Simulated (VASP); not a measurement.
SrTiO₃ (cubic perovskite) is relaxed at rising pressure, each step from the one before. Symmetry holds the structure cubic, and other phases were not tried. The k-mesh is the same at every pressure.

```yaml
crystal:
  lattice:
    - [3.93940, 0.00000, 0.00000]
    - [0.00000, 3.93940, 0.00000]
    - [0.00000, 0.00000, 3.93940]
  atoms:
    - { symbol: Sr, position: [0.00000, 0.00000, 0.00000] }
    - { symbol: Ti, position: [0.50000, 0.50000, 0.50000] }
    - { symbol: O, position: [0.50000, 0.00000, 0.50000] }
    - { symbol: O, position: [0.00000, 0.50000, 0.50000] }
    - { symbol: O, position: [0.50000, 0.50000, 0.00000] }
```

Method: PBE GGA, VASP's PBE PAW potentials (set 64) (plane waves; VASP). Numerical set-up: 620 eV cut-off, 6×6×6 Γ-centred mesh, Gaussian smearing of 0.050 eV, potentials Sr_sv Ti_sv O.

```csv
P (GPa),V (Å³/atom),H − H(0) (eV/atom),space group,gap on the mesh (eV),k-mesh
0,12.23,0.000,Pm-3m,1.81,6×6×6
5,11.89,0.377,Pm-3m,1.86,6×6×6
10,11.60,0.744,Pm-3m,1.90,6×6×6
20,11.12,1.454,Pm-3m,1.98,6×6×6
30,10.72,2.136,Pm-3m,2.04,6×6×6
45,10.22,3.117,Pm-3m,2.11,6×6×6
```

The compound is SrTiO3 in the cubic perovskite structure, the ideal cubic form; the real compound is cubic at room temperature and ambient pressure, and its octahedra tilt on cooling or under pressure, which this cell can't show.
